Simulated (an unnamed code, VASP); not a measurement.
## Cross-check of Pt (321) between VASP and the unnamed code

Wanted: the spread between two codes on one cell, functional and k mesh. The cell is taken from a series of runs on this material, whose earlier steps may have relaxed, scaled, displaced or heated it; both programs get it as it stands.

Calculated with the unnamed code; plane waves, with VASP 6.6.1 beside it; LDA.

**1. The structure**

The cell holds 24 atoms: 24 Pt. Cell: a = 4.801 Å, b = 6.198 Å, c = 28.048 Å, α = 90.0°, β = 90.0°, γ = 105.0°. Vacuum lies along c.

**2. VASP: single point, LDA**

A single point takes one fixed geometry, so differences don't come from the geometry; what else differs is listed under the comparison.

Lines of VASP's logs that name or quote its potential files are left out.

Input file INCAR:

```
SYSTEM = Pt
PREC = Accurate
ENCUT = 400
EDIFF = 1E-06
NELM = 120
ISMEAR = 1
SIGMA = 0.1
LREAL = .FALSE.
ALGO = Normal
GGA = PW92
NBANDS = 148
LASPH = .TRUE.
LORBIT = 11
LWAVE = .FALSE.
LCHARG = .FALSE.
ISIF = 2
LDIPOL = .TRUE.
IDIPOL = 3
DIPOL = 0.5 0.5 0.5
LVHAR = .TRUE.
GGA_COMPAT = .FALSE.
NELMDL = -8
KPAR = 4
```

Input file POSCAR:

```
Pt
1.0
    4.8009998959      0.0000000000      0.0000000000
   -1.6003332986      5.9878989081      0.0000000000
    0.0000000000      0.0000000000     28.0481367854
Pt
24
Direct
    0.8571428571      0.5714285714      0.2852239370
    0.2857142857      0.3571428571      0.3039001164
    0.7142857143      0.1428571429      0.3225762958
    0.1428571428      0.9285714286      0.3412524752
    0.5714285714      0.7142857143      0.3599286546
    0.0000000000      0.5000000000      0.3786048340
    0.4285714286      0.2857142857      0.3972810134
    0.8571428571      0.0714285714      0.4159571927
    0.2857142857      0.8571428571      0.4346333721
    0.7142857143      0.6428571429      0.4533095515
    0.1428571428      0.4285714286      0.4719857309
    0.5714285714      0.2142857143      0.4906619103
    0.0000000000      1.0000000000      0.5093380897
    0.4285714286      0.7857142857      0.5280142691
    0.8571428571      0.5714285714      0.5466904485
    0.2857142857      0.3571428571      0.5653666279
    0.7142857143      0.1428571429      0.5840428073
    0.1428571428      0.9285714286      0.6027189866
    0.5714285714      0.7142857143      0.6213951660
    0.0000000000      0.5000000000      0.6400713454
    0.4285714286      0.2857142857      0.6587475248
    0.8571428571      0.0714285714      0.6774237042
    0.2857142857      0.8571428571      0.6960998836
    0.7142857143      0.6428571429      0.7147760630
```

Input file KPOINTS:

```
Automatic mesh
0
Gamma
8 6 1
0 0 0
```

The projector-augmented-wave data sets are Pt (LDA family, release 64).

Run with:

```
$ mpirun -np 4 vasp_std
```

Numbers of over 12 decimals in the logs are rounded to 6 here.

What it wrote:

```text
[banner, memory and clock lines left out]
running    4 mpi-ranks, on    1 nodes
 distrk:  each k-point on    1 cores,    4 groups
 distr:  one band on    1 cores,    1 groups

 POSCAR found type information on POSCAR Pt
 POSCAR found :  1 types and      24 ions
|                                                                             |
|               ----> ADVICE to this user running VASP <----                  |
|                                                                             |
|     You have a (more or less) 'large supercell' and for larger cells it     |
|     might be more efficient to use real-space projection operators.         |
|     Therefore, try LREAL= Auto in the INCAR file.                           |
|     Mind: For very accurate calculation, you might also keep the            |
|     reciprocal projection scheme (i.e. LREAL=.FALSE.).                      |
|                                                                             |

|                                                                             |
|               ----> ADVICE to this user running VASP <----                  |
|                                                                             |
|     You enforced a specific xc type in the INCAR file but a different       |
|     [... a line on the potential file left out ...]
|     I HOPE YOU KNOW WHAT YOU ARE DOING!                                     |
|                                                                             |

 LDA part: xc-table for (Slater(with rela. corr.)+PW92), standard interpolation
 POSCAR, INCAR and KPOINTS ok, starting setup
 FFT: planning ... GRIDC
 FFT: planning ... GRID_SOFT
 FFT: planning ... GRID
 WAVECAR not read
 entering main loop
       N       E                     dE             d eps       ncg     rms          rms(c)
DAV:   1     0.142905015194E+04    0.14291E+04   -0.96985E+04  7712   0.116E+03
DAV:   2    -0.869760967234E+02   -0.15160E+04   -0.13997E+04  9000   0.273E+02
DAV:   3    -0.177863759580E+03   -0.90888E+02   -0.82030E+02  8992   0.609E+01
DAV:   4    -0.181062717635E+03   -0.31990E+01   -0.31211E+01  9840   0.111E+01
DAV:   5    -0.181151323852E+03   -0.88606E-01   -0.88440E-01  9436   0.185E+00
DAV:   6    -0.181155247170E+03   -0.39233E-02   -0.39218E-02 10156   0.369E-01
DAV:   7    -0.181155367359E+03   -0.12019E-03   -0.12016E-03  9588   0.636E-02
DAV:   8    -0.181155372638E+03   -0.52790E-05   -0.52781E-05  9276   0.124E-02    0.572E+01
DAV:   9    -0.193996065204E+03   -0.12841E+02   -0.41995E+01  8412   0.335E+01    0.624E+01
DAV:  10    -0.184106811310E+03    0.98893E+01   -0.34119E+01  9112   0.413E+01    0.346E+01
DAV:  11    -0.194927328161E+03   -0.10821E+02   -0.33476E+01  8264   0.375E+01    0.413E+01
DAV:  12    -0.176489778105E+03    0.18438E+02   -0.12506E+01  8032   0.201E+01    0.174E+01
DAV:  13    -0.174198267414E+03    0.22915E+01   -0.19522E+01  8212   0.238E+01    0.203E+01
DAV:  14    -0.170991465665E+03    0.32068E+01   -0.45879E+00  7992   0.109E+01    0.928E+00
[...]
DAV:  33    -0.170460724664E+03   -0.24903E-04   -0.43571E-06  5964   0.780E-03    0.652E-03
DAV:  34    -0.170460729731E+03   -0.50665E-05   -0.45820E-07  5224   0.245E-03    0.511E-03
DAV:  35    -0.170460735687E+03   -0.59561E-05   -0.32732E-07  4968   0.155E-03    0.360E-03
DAV:  36    -0.170460742662E+03   -0.69757E-05   -0.35992E-07  4996   0.214E-03    0.174E-03
DAV:  37    -0.170460746407E+03   -0.37447E-05   -0.12906E-07  4912   0.927E-04    0.103E-03
DAV:  38    -0.170460749435E+03   -0.30274E-05   -0.84066E-08  4816   0.617E-04    0.108E-03
DAV:  39    -0.170460755710E+03   -0.62751E-05   -0.23718E-07  5000   0.112E-03    0.131E-03
DAV:  40    -0.170460756138E+03   -0.42805E-06   -0.48211E-08  4700   0.571E-04
   1 F= -.17046076E+03 E0= -.17045693E+03  d E =-.114716E-01
```

From OUTCAR (step 2):

```text
ion  position               nearest neighbor table
   1  0.857  0.571  0.285-   3 2.77   2 2.77   2 2.77   4 2.77   5 2.77   6 2.77
   2  0.286  0.357  0.304-   3 2.77   4 2.77   3 2.77   1 2.77   1 2.77   5 2.77   6 2.77   7 2.77

  LATTYP: Found a simple monoclinic cell.
 ALAT       =     4.8009998959
 B/A-ratio  =     5.8421448435
 C/A-ratio  =     1.2909944487
 COS(beta)  =    -0.2581988897

 Subroutine GETGRP returns: Found  2 space group operations
 (whereof  1 operations were pure point group operations)

The static configuration has the point symmetry C_1 .
 The point group associated with its full space group is S_2 .

 Found     26 irreducible k-points:

   k-points           NKPTS =     26   k-points in BZ     NKDIM =     26   number of bands    NBANDS=    148

   dimension x,y,z NGX =    32 NGY =   40 NGZ =  192
   dimension x,y,z NGXF=    64 NGYF=   80 NGZF=  384

   ENCUT  =  400.0 eV  29.40 Ry    5.42 a.u.   7.83 10.11 45.74*2*pi/ulx,y,z

   NELECT =     240.0000    total number of electrons

 k-points in reciprocal lattice and weights: Automatic mesh
   0.00000000  0.00000000  0.00000000       0.021
   0.12500000  0.00000000  0.00000000       0.042
   0.25000000  0.00000000  0.00000000       0.042
   0.37500000 -0.00000000  0.00000000       0.042
   0.50000000  0.00000000  0.00000000       0.021
   0.00000000  0.16666667  0.00000000       0.042
   0.12500000  0.16666667  0.00000000       0.042
   0.25000000  0.16666667  0.00000000       0.042
   0.37500000  0.16666667  0.00000000       0.042
[...]
0.37500000  0.50000000  0.00000000       0.042
   0.50000000  0.50000000  0.00000000       0.021

 dipolmoment           0.000000      0.000000      0.000001 electrons x Angstroem

 average (electrostatic) potential at core
       1 -71.3243       2 -71.7176       3 -71.8998       4 -72.0765       5 -72.2686
       6 -72.3799       7 -72.3677       8 -72.3654       9 -72.3724      10 -72.3316
      11 -72.3973      12 -72.3875      13 -72.3875      14 -72.3973      15 -72.3316
      16 -72.3724      17 -72.3654      18 -72.3677      19 -72.3799      20 -72.2686
      21 -72.0765      22 -71.8998      23 -71.7175      24 -71.3242

 E-fermi :   1.8004

 k-point     1 :       0.0000    0.0000    0.0000
  band No.  band energies     occupation
    ...
    116       1.5658      2.00448
    117       1.5699      2.00529
    118       1.6306      2.03731
    119       1.6622      2.06483
    120       1.7386      1.85541
    121       1.8643      0.12630
    122       1.9135     -0.06787
    123       1.9552     -0.05097
    124       2.1217     -0.00005
    125       2.2562     -0.00000
    ...

 k-point     2 :       0.1250    0.0000    0.0000
  band No.  band energies     occupation
    ...
    117       1.7137      2.01051
    118       1.7258      1.94969
    119       1.7356      1.88047
    120       1.7711      1.47219
    121       1.8228      0.63084
    122       1.8371      0.42273
    123       2.0210     -0.00776
    124       2.0406     -0.00354
    125       2.1003     -0.00019
    126       2.2026     -0.00000
    ...

 k-point     3 :       0.2500    0.0000    0.0000
  band No.  band energies     occupation
    ...
    115       1.5592      2.00340
    116       1.5783      2.00734
    117       1.6477      2.05292
    118       1.7007      2.04950
    119       1.8033      0.95142
    120       1.8459      0.31160
    121       1.8829      0.00761
    122       1.9044     -0.05757
    123       1.9413     -0.06290
    124       1.9830     -0.02689
    ...

  Total      -32.9286974    -30.7617040    -17.3436887     -1.1779964      2.1533196     -0.0997918
  in kB      -65.4297047    -61.1238638    -34.4621112     -2.3406926      4.2786711     -0.1982874
  external PRESSURE =     -53.6718932 kB  Pullay stress =       0.0000000 kB

  energy-cutoff  :      400.00
  volume of cell :      806.33
      direct lattice vectors                 reciprocal lattice vectors
     4.800999896  0.000000000  0.000000000     0.208289944  0.055667829  0.000000000
    -1.600333299  5.987898908  0.000000000     0.000000000  0.167003487  0.000000000
     0.000000000  0.000000000 28.048136785     0.000000000  0.000000000  0.035652992

 POSITION                                       TOTAL-FORCE (eV/Angst)
 -----------------------------------------------------------------------------------
      3.20067      3.42166      8.00000         0.127925     -0.708364      1.898270
      0.80017      2.13854      8.52383        -0.062248      0.066063      0.559198
      3.20067      0.85541      9.04766         0.009266      0.245016     -0.059681
     -0.80017      5.56019      9.57150         0.006721     -0.117325     -0.736376
      1.60033      4.27707     10.09533        -0.074176      0.349036     -0.792296
     -0.80017      2.99395     10.61916         0.015786      0.290099     -0.039019
      1.60033      1.71083     11.14299        -0.076241     -0.020680      0.076389
      4.00083      0.42771     11.66682        -0.039339     -0.011469      0.173598
      0.00000      5.13248     12.19066         0.072412     -0.064901      0.083602
      2.40050      3.84936     12.71449         0.019185     -0.033565      0.109811
     -0.00000      2.56624     13.23832        -0.065750      0.021651     -0.111139
      2.40050      1.28312     13.76215        -0.050458      0.020285     -0.021118
      0.00000      0.00000     14.28598         0.050458     -0.020285      0.021118
      0.80017      4.70478     14.80982         0.065750     -0.021651      0.111139
      3.20067      3.42166     15.33365        -0.019185      0.033565     -0.109811
      0.80017      2.13854     15.85748        -0.072412      0.064901     -0.083602
      3.20067      0.85541     16.38131         0.039339      0.011469     -0.173598
     -0.80017      5.56019     16.90514         0.076241      0.020680     -0.076389
      1.60033      4.27707     17.42898        -0.015786     -0.290099      0.039019
     -0.80017      2.99395     17.95281         0.074176     -0.349036      0.792296
      1.60033      1.71083     18.47664        -0.006721      0.117325      0.736376
      4.00083      0.42771     19.00047        -0.009266     -0.245016      0.059681
      0.00000      5.13248     19.52430         0.062248     -0.066063     -0.559198
      2.40050      3.84936     20.04814        -0.127925      0.708364     -1.898270
 -----------------------------------------------------------------------------------
    total drift:                                0.000010     -0.000027      0.000161

  FREE ENERGIE OF THE ION-ELECTRON SYSTEM (eV)
  ---------------------------------------------------
  free  energy   TOTEN  =      -170.4607561377 eV

  energy  without entropy=     -170.4492845107  energy(sigma->0) =     -170.45693226

 vacuum level on the upper side and lower side of the slab         7.492         7.492

 total charge
# of ion       s       p       d       tot
------------------------------------------
    1        0.601   0.287   8.093   8.981
    2        0.627   0.418   8.022   9.067
    3        0.630   0.470   8.018   9.118
    4        0.640   0.525   8.010   9.175
    5        0.637   0.571   8.014   9.222
    6        0.633   0.604   8.034   9.272
    7        0.636   0.604   8.047   9.287
    8        0.637   0.606   8.050   9.293
    9        0.640   0.609   8.051   9.300
   10        0.639   0.608   8.059   9.306
   11        0.641   0.613   8.048   9.302
   12        0.640   0.613   8.050   9.303
   13        0.640   0.613   8.050   9.303
   14        0.641   0.613   8.048   9.302
   15        0.639   0.608   8.059   9.306
   16        0.640   0.609   8.051   9.300
   17        0.637   0.606   8.050   9.293
   18        0.636   0.604   8.047   9.287
   19        0.633   0.604   8.034   9.272
   20        0.637   0.571   8.014   9.222
   21        0.640   0.525   8.010   9.175
   22        0.630   0.470   8.018   9.118
   23        0.627   0.418   8.022   9.067
   24        0.601   0.287   8.093   8.981
--------------------------------------------------
tot         15.202  13.058 192.991 221.251

[... 3 further parts left out ...]
```

(Part 1 of 2 ends here.)

[Lines on the potential files, build, host, timing and source positions are cut from VASP's logs without a mark.]

[Logs are printed without paths, hosts, clocks, repeated set-up lines and the standing remarks that a program may print on its own settings, such as how far it seeks lower states.]

[Hosts, paths, dates, database ids (printed as entryN), source tags and the programs' standing remarks are cut or masked in the printed files.]

[VASP runs that did not converge can be left out without a line of their own.]
